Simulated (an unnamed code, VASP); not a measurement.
## Two plane-wave programs on Nb2NF2

```xyz
5
Lattice="3.1041 0.0000 0.0000 -1.5521 2.6882 0.0000 0.0000 0.0000 34.0000" Properties=species:S:1:pos:R:3 pbc="T T T"
Nb    0.0000    1.7922   18.2517
Nb    1.5521    0.8961   15.7483
N     0.0000    0.0000   17.0000
F     1.5521    0.8961   19.3051
F     0.0000    1.7922   14.6949
```

The cell was built by a generator and needn't be a form met in nature.

Alike in both runs: task single point; functional PBE; dispersion D3(BJ); k mesh 6 × 6 × 1; occupations gaussian, width 0.1 eV; no spin polarisation.

|  | VASP | unnamed code |
| --- | --- | --- |
| version | VASP 6.6.1 | unnamed code |
| potentials or method | VASP PAW PBE potentials, release 64 (Nb_sv, N, F) | scalar-relativistic, plane waves, PAW |
| plane-wave cutoff (eV) | 520 | 420 |
| valence electrons in the cell | 45 | 45 |

VASP gave:

- gap on the k mesh at the Fermi level (eV): none
- rms of the force components (eV/Å): 2.485
- work function, face that differs most (eV): 1.97

Problem. What did the unnamed code give for the same quantities?

Solution. gap on the k mesh at the Fermi level (eV): none; rms of the force components (eV/Å): 2.481; work function, face that differs most (eV): 1.95.

Atom by atom the forces differ by 0.006 eV/Å (rms over components). A gap of «none» marks a metal or a gap that the smearing closes. The functional is the same, so the differences come from potentials, cutoffs and numerics.

Caveats: the k mesh is coarse (spacing up to 0.39 Å⁻¹), so the values aren't converged; an odd number of electrons without spin polarisation forces a metal; a magnetic or distorted state may lie lower.
